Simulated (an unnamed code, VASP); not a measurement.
# WO2 in two plane-wave programs, part 2 of 2

Aim: how closely do two programs agree when they are given the same cell, functional and k mesh? The cell is taken from a series of runs on this material, whose earlier steps may have relaxed, scaled, displaced or heated it; both programs get it as it stands.

VASP 6.6.1 and the unnamed code.

So far: Starting point; VASP: zone-centre phonons, LDA, pair 1.

### Step 3. The unnamed code: zone-centre phonons, LDA, pair 1

Level of this step: the unnamed code beside VASP: Kohn-Sham DFT, plane waves, LDA (unnamed code).

The unnamed code runs on its PAW soft_1 files.

The same cell, functional (in two slightly different forms), mesh and smearing now go to the unnamed code, which takes its cutoff from its data sets.

File input.yaml:

```yaml
crystal:
  lattice:
    - [2.9972852933, 0.0, 0.0]
    - [-1.4986426467, 2.4721192442, 0.0]
    - [0.0, 0.0, 28.308]
  atoms:
    - { symbol: W, position: [0.0, 0.0, 0.3532570298] }
    - { symbol: O, position: [0.343951186, 0.687902372, 0.3936223957] }
    - { symbol: O, position: [0.656048814, 0.312097628, 0.3128916639] }
  periodic: [true, true, false]
kpoints:
  mp_grid: { grid: [18, 18, 1] }
hamiltonian:
  xc: lda
  pseudopotentials: { kind: paw, paw: { folder: soft_1 }, xc_functional: pbe }
scf:
  occupations: { method: methfessel_paxton, width: 0.2 }
output:
  eigenvalues: true
phonons:
  method: dfpt
```

On the command line:

```
$ dft run input.yaml --threads 4 --pin off --max-ram 16384MiB --backend cpu --events-out ev --progress --plain --runs-dir out
```

Numbers of over 12 decimals in the logs are rounded to 6 here.

What it wrote:

```text
Warning: crystal.symmetry: narrowed to the stabiliser of the run's FFT grids — unitary ops 4 → 2. A phonons.method: dfpt run fills in the rows of the dynamical matrix that it does not solve by its symmetry operations, which is exact only for operations that map its FFT grids onto themselves: filled in by any other, the frequencies could depend on the order in which like atoms are typed, or, by more than the grids' own error, on where the crystal sits among the grids' points. Excluded: 2 operations. The run can therefore solve more perturbations, solve them on more k-points, or both, and cost more. [rest of the remark cut]
Engine: dft, x86_64-unknown-linux-gnu
Pseudopotentials: kind: paw
Pseudopotential: W, paw, valence charge 14, recommended cutoff 420 eV (normal), soft_1/W.paw
Pseudopotential: O, paw, valence charge 6, recommended cutoff 420 eV (normal), soft_1/O.paw
Functional definition: SPW92
  exchange = slater_x
  correlation = pw_c
Crystal: 3 atoms, lattice volume = 209.752 Å³
Basis set: ecut = 420 eV, 4043 PW (Γ), exchange–correlation on 48×48×384 points (8 copies of the dense FFT grid, shifted against one another)
Bands: 17, of which v1, the nominal top of the filled ones, is band 13 counted from 1 (12 counted from 0)
Symmetry: 4 space group operations
k-points: 91 of 324 (irreducible under 2 space group operations, time reversal used)
Non-local potential: W, projectors of the file, l = 0: 3, l = 1: 2, l = 2: 2, l = 3: 1
Non-local potential: O, projectors of the file, l = 0: 2, l = 1: 2, l = 2: 1
PAW form: soft (Blöchl's): semilocal exchange-correlation on the pseudo side does not see the compensation charge
PAW frozen core: W, regenerated for the run's functional, and the local potential with it (the file was generated under x = pbe(κ = 0.804, μ = 0.219515), c = pbe(β = 0.066725))
PAW frozen core: O, regenerated for the run's functional, and the local potential with it (the file was generated under x = pbe(κ = 0.804, μ = 0.219515), c = pbe(β = 0.066725))
PAW one-centre angular grid: W, 590 points (default); XC on 64 Gauss nodes
PAW one-centre angular grid: O, 110 points (default); XC on 64 Gauss nodes
Initial density: superposition of atomic densities (neutral atoms: chi_scale 0, normalization atom)
Initial wavefunctions: pseudopotential atomic-orbital guess
Functional: x = slater, c = lda
SCF iter   1: F=—  HF=-11243.367986 eV  |F-HF|=—  |Δ(HF+E_count)|=         —  Δρ=6.72e-2  dr2=1.03e1  ethr=3.10e-3  ⟨swp⟩=11.0  Hψ=13206  notcnv=0
preconditioner: auto → LDOS  [metal: Δε(μ)=0.010 eV  Ē_g=13.202 eV  σ=0.200 eV  W_gap=0.04  n_scr=16 (ndim 8)  ℏωp=10.9 eV  f_vac=0.801  D(μ)=1.42/eV (n_scr^D=8)  β→1.0]
SCF iter   2: F=—  HF=-11241.451392 eV  |F-HF|=—  |Δ(HF+E_count)|=    1.92e0  S|Δr|=    0.00e0  Δρ=4.13e-2  dr2=2.04e0  ethr=3.10e-3  ⟨swp⟩=4.8  Hψ=5902  notcnv=0
SCF iter   3: F=—  HF=-11240.942347 eV  |F-HF|=—  |Δ(HF+E_count)|=   5.09e-1  S|Δr|=    0.00e0  Δρ=9.47e-3  dr2=1.79e-1  ethr=3.10e-3  ⟨swp⟩=4.2  Hψ=5218  notcnv=0
SCF iter   4: F=—  HF=-11240.903956 eV  |F-HF|=—  |Δ(HF+E_count)|=   3.84e-2  S|Δr|=    0.00e0  Δρ=1.64e-3  dr2=4.33e-3  ethr=6.88e-4  ⟨swp⟩=3.2  Hψ=3104  notcnv=0
SCF iter   5: F=—  HF=-11240.904449 eV  |F-HF|=—  |Δ(HF+E_count)|=   4.94e-4  S|Δr|=    0.00e0  Δρ=2.63e-4  dr2=9.14e-5  ethr=1.66e-5  ⟨swp⟩=3.5  Hψ=3988  notcnv=0
SCF iter   6: F=—  HF=-11240.904579 eV  |F-HF|=—  |Δ(HF+E_count)|=   1.30e-4  S|Δr|=    0.00e0  Δρ=5.32e-5  dr2=7.15e-6  ethr=3.52e-7  ⟨swp⟩=4.3  Hψ=3992  notcnv=0
SCF iter   7: F=—  HF=-11240.904585 eV  |F-HF|=—  |Δ(HF+E_count)|=   5.18e-6  S|Δr|=    0.00e0  Δρ=1.68e-5  dr2=6.46e-7  ethr=2.75e-8  ⟨swp⟩=3.7  Hψ=3463  notcnv=0
SCF iter   8: F=—  HF=-11240.904681 eV  |F-HF|=—  |Δ(HF+E_count)|=   9.61e-5  S|Δr|=    0.00e0  Δρ=3.48e-6  dr2=3.15e-8  ethr=2.48e-9  ⟨swp⟩=3.7  Hψ=3381  notcnv=0
SCF iter   9: F=—  HF=-11240.904681 eV  |F-HF|=—  |Δ(HF+E_count)|=   9.30e-8  S|Δr|=    0.00e0  Δρ=7.57e-7  dr2=1.51e-9  ethr=1.21e-10  ⟨swp⟩=3.5  Hψ=3403  notcnv=0
SCF iter  10: F=-11240.904681 eV  HF=-11240.904681 eV  |F-HF|=2.33e-10  |Δ(HF+E_count)|=   1.51e-8  S|Δr|=    0.00e0  Δρ=5.94e-8  dr2=5.01e-12  ethr=1.00e-12  ⟨swp⟩=15.4  Hψ=17227  notcnv=0
SCF 1 converged in 10 iterations: F = -11240.904681 eV  dr2 = 5.01e-12
  greatest PAW one-centre occupation: 0.999 electrons in one spin orbital (limit 2), on the W atom at site 0 (counted from 0), in its partial waves of l = 0
DFPT response loops at Γ: preconditioner auto → none (partly filled bands, converged f_vac=0.814); β = 0.50; Broyden in place of MSR1
SCF converged after 10 iterations
Stability not checked: this state was not tested for a lower state beside it, because cold or Methfessel-Paxton smearing, or corrected tetrahedra, fill the levels in a way that the test cannot read (fill_not_monotonic; see scf.lower_state_search)
Free energy (F): -11240.904681 eV
Harris-Foulkes:  -11240.904681 eV  (|F-HF|=2.33e-10)
Internal energy: -11240.904293 eV  (E = F + TS)
E sigma→0 (E₀):  -11240.904584 eV
Entropy (-TS):   -0.000388 eV (-0.129 meV/atom)
Fermi energy:    -6.050504 eV
--- Per-component energies (eV) ---
  E_band       = -700.547174
  E_kinetic    = 755.214761
  E_local      = -51123.544108  (includes V_loc(G=0)·N_el)
  E_nonlocal   = 89.162313
  E_hartree    = 25121.661476
  E_xc         = -404.781760
  E_vxc        = -410.077503  (∫ρ·V_xc dr)
  E_paw        = -8626.959043  (= ΣΔE_a)
  E_vpaw       = -254.627439  (= ΣTr[D̂ρ^β])
  E_aug_tail   = 0.001757  (compensation charges beyond the density's cutoff)
  E_ewald      = 22947.863219
  E_core_change = 0.477092  (= ΣΔE_core)
  E_smearing   = -0.000388  (= −TS)
  E_closure    = -0.000000  (closes the sum)
  Σ components = -11240.904681   (vs F -11240.904681, Δ=0.00e0)
--- Band table (eV; the first three rows and the last of 91) ---
  k-point 0: bands = [... 9 lower, -10.4464, -9.8595, -9.6390, -7.0708, -6.2663, -5.0593, -2.6261, -1.4967]
  k-point 1: bands = [... 9 lower, -10.3399, -9.9628, -9.8539, -6.9412, -6.2896, -5.0623, -2.4473, -1.6608]
  k-point 2: bands = [... 9 lower, -10.4159, -10.2078, -10.0961, -6.6108, -6.3622, -5.0563, -2.0098, -1.8979]
  k-point 90: bands = [... 9 lower, -11.6515, -11.5340, -10.3938, -6.1340, -5.3848, -4.5205, -1.1622, -0.8115]
--- Phonons (Γ-DFPT): 9 representative perturbations + reference, on 91 of 324 k-points (Σ response iterations 46) ---
  ASR residual: 1.337e-4 → 0.000e0 eV/Å²; symmetrization residual: 4.342e-6 eV/Å²
  The last average, over the group as it would stand without the narrowing to the FFT grids, took up to 1.126e-6 eV/Å² of the zone centre's force constants
  ASR residual per site (eV/Å²): 1.34e-4 4.17e-5 4.38e-5
  Γ frequencies (cm⁻¹): 0.00 0.00 0.00 320.60 342.47 390.32 397.44 555.30 604.88
  non-analytic LO–TO correction: not included (Born effective charges unavailable; polar crystals: no LO–TO splitting at Γ)
```

Run time: 27 s. Hardware: 4 threads of AMD EPYC 9R45 (Zen 5), shared host; peak memory 1.3 GiB.

### Step 4. Side by side

Known differences besides the potentials themselves: the unnamed code cuts the interaction across the vacuum, VASP repeats the sheet without a dipole correction; the data sets hold 26 valence electrons in the unnamed code (on its PAW soft_1 files) and 18 in VASP; the cutoff is 420 eV in the unnamed code and 600 eV in VASP; VASP's log shows a relativistic correction to its local exchange, the unnamed code's none. Total energies have different zeros and are not compared.

Compared:

```tsv
quantity	unnamed code	VASP	difference
optical mode 1 (cm⁻¹)	320.6	334.3	-4.09 %
optical mode 2 (cm⁻¹)	342.5	368.1	-6.96 %
optical mode 3 (cm⁻¹)	390.3	406.6	-4.01 %
optical mode 4 (cm⁻¹)	397.4	413.0	-3.77 %
optical mode 5 (cm⁻¹)	555.3	566.4	-1.96 %
optical mode 6 (cm⁻¹)	604.9	615.0	-1.65 %
```

Modes are paired by rising frequency, not by their patterns, so a pair may set unlike modes beside each other; they are those without the splitting of longitudinal modes. Where the cell holds vacuum, a pressure given here is an average over it and none of the material.

### Step 5. What the set-up changes

Further runs change the set-up of one program: the unnamed code's method, potentials or start, or VASP's data sets, cutoff or form of LDA. The table gives the unnamed code less VASP for each quantity, since a change that brings one quantity closer may part another.

```tsv
run	optical mode 1 (%)	optical mode 2 (%)	optical mode 3 (%)	optical mode 4 (%)	optical mode 5 (%)	optical mode 6 (%)
as above	-4.1	-7.0	-4.0	-3.8	-2.0	-1.6
VASP with the data sets W_sv and O	-5.5	-5.4	-3.4	-1.6	-0.89	-0.76
```

### Step 6. The unnamed code: zone-centre phonons, LDA, pair 2

Second derivatives magnify differences that forces hide, and they need a tight electronic threshold.

The cell is taken from a series of runs on this material, whose earlier steps may have relaxed, scaled, displaced or heated it; both programs get it as it stands.

input.yaml, the sections that differ from step 3:

```yaml
crystal:
  lattice:
    - [2.8545574223, 0.0, 0.0]
    - [-1.4272787112, 2.5957252063, 0.0]
    - [0.0, 0.0, 28.308]
  atoms:
    - { symbol: W, position: [0.0, 0.0, 0.3532570298] }
    - { symbol: O, position: [0.3215125088, 0.6430250177, 0.3936186879] }
    - { symbol: O, position: [0.6784874912, 0.3569749823, 0.3128953717] }
  periodic: [true, true, false]
# kpoints, hamiltonian, scf, output, phonons: as in step 3
```

What it wrote:

```text
[...]
Crystal: 3 atoms, lattice volume = 209.752 Å³
Basis set: ecut = 420 eV, 4043 PW (Γ), exchange–correlation on 40×40×384 points (8 copies of the dense FFT grid, shifted against one another)
Bands: 17, of which v1, the nominal top of the filled ones, is band 13 counted from 1 (12 counted from 0)
Symmetry: 4 space group operations
[...]
k-point 2: bands = [... 9 lower, -10.7477, -10.1455, -9.9092, -7.0751, -5.7867, -4.9864, -2.3041, -1.5399]
  k-point 90: bands = [... 9 lower, -12.0546, -11.3405, -10.3303, -6.0550, -5.6182, -3.2627, -1.1080, -0.6221]
[...]
ASR residual: 8.558e-5 → 0.000e0 eV/Å²; symmetrization residual: 4.154e-6 eV/Å²
[...]
ASR residual per site (eV/Å²): 8.56e-5 5.69e-5 5.91e-5
  Γ frequencies (cm⁻¹): 0.00 0.00 0.00 331.58 340.56 391.32 408.68 556.11 602.53
[...]
[key lines of the parts left out:]
SCF converged after 11 iterations
Free energy (F): -11240.913923 eV
Fermi energy:    -6.036702 eV
```

Wall time 27 s (4 threads of AMD EPYC 9R45 (Zen 5), shared host); peak memory 1.2 GiB.

### Step 7. VASP: zone-centre phonons, LDA, pair 2

The same cell, functional (in two slightly different forms), mesh and smearing now go to VASP, with its own data sets.

File INCAR:

```
SYSTEM = WO2
PREC = Accurate
ENCUT = 600
EDIFF = 1E-08
NELM = 120
ISMEAR = 1
SIGMA = 0.2
LREAL = .FALSE.
ALGO = Normal
GGA = PW92
NBANDS = 15
LASPH = .TRUE.
LORBIT = 11
LWAVE = .FALSE.
LCHARG = .FALSE.
ISIF = 2
IBRION = 8
GGA_COMPAT = .FALSE.
NELMDL = -8
KPAR = 2
```

File POSCAR:

```
WO2
1.0
    2.8545574223      0.0000000000      0.0000000000
   -1.4272787112      2.5957252063      0.0000000000
    0.0000000000      0.0000000000     28.3080000000
W O
1 2
Direct
    0.0000000000      0.0000000000      0.3532570298
    0.3215125088      0.6430250177      0.3936186879
    0.6784874912      0.3569749823      0.3128953717
```

File KPOINTS:

```
Automatic mesh
0
Gamma
18 18 1
0 0 0
```

The projector-augmented-wave data sets are W and O (LDA family, release 64).

On the command line:

```
$ mpirun -np 2 vasp_std
```

What it wrote:

```text
[banner, memory and clock lines left out]
running    2 mpi-ranks, on    1 nodes
[...]
[... a notice as in an earlier step ...]

 LDA part: xc-table for (Slater(with rela. corr.)+PW92), standard interpolation
 POSCAR, INCAR and KPOINTS ok, starting setup
[...]
entering main loop
       N       E                     dE             d eps       ncg     rms          rms(c)
DAV:   1     0.176774373852E+03    0.17677E+03   -0.69334E+03  2754   0.979E+02
DAV:   2    -0.107835836424E+02   -0.18756E+03   -0.17265E+03  4832   0.211E+02
DAV:   3    -0.347301109079E+02   -0.23947E+02   -0.23616E+02  3844   0.986E+01
DAV:   4    -0.351557898796E+02   -0.42568E+00   -0.42383E+00  3767   0.155E+01
[...]
DAV:  27    -0.303623751293E+02   -0.50434E-07   -0.67574E-10  2590   0.101E-04    0.262E-05
DAV:  28    -0.303623751423E+02   -0.13011E-07   -0.68465E-11  2695   0.518E-05    0.196E-05
DAV:  29    -0.303623751476E+02   -0.53174E-08    0.23466E-11  2758   0.360E-05
   1 F= -.30362375E+02 E0= -.30362258E+02  d E =-.352120E-03
[...]
RMM:  10    -0.349656349672E+00   -0.51603E-07   -0.31921E-09  4883   0.703E-05    0.330E-05
RMM:  11    -0.349656389613E+00   -0.39941E-07   -0.14066E-08  4900   0.721E-05    0.126E-05
RMM:  12    -0.349656398136E+00   -0.85229E-08   -0.19738E-09  5065   0.102E-04    0.990E-06
 first order change of Fermi-energy  -0.36625E+00
 force on displaced ion       2 direction 2 :   0.000  -8.328   0.095
 Linear response progress:
  Degree of freedom:   6/  6
       N       E                     dE             d eps       ncg     rms          rms(c)
RMM:   1    -0.409357568054E+00   -0.40936E+00    0.25255E-01  5479   0.429E+00
RMM:   2    -0.397679384329E+00    0.11678E-01   -0.68642E-03  4137   0.717E-01    0.573E-01
RMM:   3    -0.397979554441E+00   -0.30017E-03   -0.16065E-03  4634   0.269E-01    0.331E-01
RMM:   4    -0.399077658108E+00   -0.10981E-02   -0.78138E-04  4226   0.182E-01    0.114E-01
[...]
RMM:  20    -0.398620613285E+00    0.11919E-07    0.19126E-09  4499   0.123E-05    0.839E-07
RMM:  21    -0.398620602105E+00    0.11180E-07   -0.24526E-09  4460   0.106E-05    0.256E-07
RMM:  22    -0.398620600299E+00    0.18060E-08   -0.21535E-10  4408   0.350E-06    0.134E-07
 first order change of Fermi-energy  -0.26852E+01
 force on displaced ion       2 direction 3 :  -0.000   0.036 -19.009
 Linear response finished
```

Parts of OUTCAR (step 7):

```text
  Total       -2.0687329     -2.1320162      0.1458748      0.0000000      0.0349484     -0.0000000
  in kB      -15.8018641    -16.2852487      1.1142536      0.0000000      0.2669510     -0.0000000
  external PRESSURE =     -10.3242864 kB  Pullay stress =       0.0000000 kB

 POSITION                                       TOTAL-FORCE (eV/Angst)
 -----------------------------------------------------------------------------------
      0.00000      0.00000     10.00000         0.000000     -0.000000      0.000000
     -0.00000      1.66912     11.14256        -0.000000      0.015529      0.101843
      1.42728      0.92661      8.85744         0.000000     -0.015529     -0.101843
 -----------------------------------------------------------------------------------
    total drift:                               -0.000000     -0.000004      0.000035

[... 1 part as in an earlier step ...]

[... 1 further part left out ...]
```

### Step 8. Side by side

What differs besides the data sets and the points named for the pairs above, as far as they apply: the data sets hold 26 valence electrons in the unnamed code (on its PAW soft_1 files) and 18 in VASP. Total energies have different zeros and are not compared.

Compared:

```tsv
quantity	unnamed code	VASP	difference
optical mode 1 (cm⁻¹)	331.6	346.8	-4.38 %
optical mode 2 (cm⁻¹)	340.6	353.0	-3.53 %
optical mode 3 (cm⁻¹)	391.3	403.2	-2.94 %
optical mode 4 (cm⁻¹)	408.7	424.6	-3.76 %
optical mode 5 (cm⁻¹)	556.1	562.9	-1.20 %
optical mode 6 (cm⁻¹)	602.5	613.6	-1.81 %
```

Modes are paired by rising frequency, not by their patterns, so a pair may set unlike modes beside each other; they are those without the splitting of longitudinal modes. Where the cell holds vacuum, a pressure given here is an average over it and none of the material.

### Step 9. Outcome

```json
{"r.m.s. difference of the optical zone-centre modes, each program's sorted by frequency (zone-centre phonons, LDA, pair 1)": "16 cm⁻¹", "difference in optical mode 2 (zone-centre phonons, LDA, pair 1)": "-7.0 %", "r.m.s. difference of the optical zone-centre modes, each program's sorted by frequency (zone-centre phonons, LDA, pair 2)": "13 cm⁻¹", "difference in optical mode 1 (zone-centre phonons, LDA, pair 2)": "-4.4 %"}
```

**Reading.** The r.m.s. difference of the optical zone-centre modes, each program's sorted by frequency is 16 cm⁻¹ (zone-centre phonons, LDA, pair 1). The data sets hold unlike numbers of valence electrons (26 in the unnamed code and 18 in VASP), so part of the differences may come from the potentials. Among the rows given in per cent, the largest difference of the zone-centre phonons, LDA, pair 1 pair is in optical mode 2, -7.0 %. Zone-centre phonons, LDA, pair 1, VASP with the data sets W_sv and O: the difference in optical mode 1 goes from -4.1 to -5.5 %; the difference in optical mode 4 goes from -3.8 to -1.6 %; the difference in optical mode 5 goes from -2.0 to -0.89 %; the difference in optical mode 6 goes from -1.6 to -0.76 %. Among the rows given in per cent, the largest difference of the zone-centre phonons, LDA, pair 2 pair is in optical mode 1, -4.4 %. How closely two codes agree says nothing of how well the functional describes the real material.

[Lines on the potential files, build, host, timing and source positions are cut from VASP's logs without a mark.]

[Logs are printed without paths, hosts, clocks, repeated set-up lines and the standing remarks that a program may print on its own settings, such as how far it seeks lower states.]

[Hosts, paths, dates, database ids (printed as entryN), source tags and the programs' standing remarks are cut or masked in the printed files.]

[VASP runs that did not converge can be left out without a line of their own.]
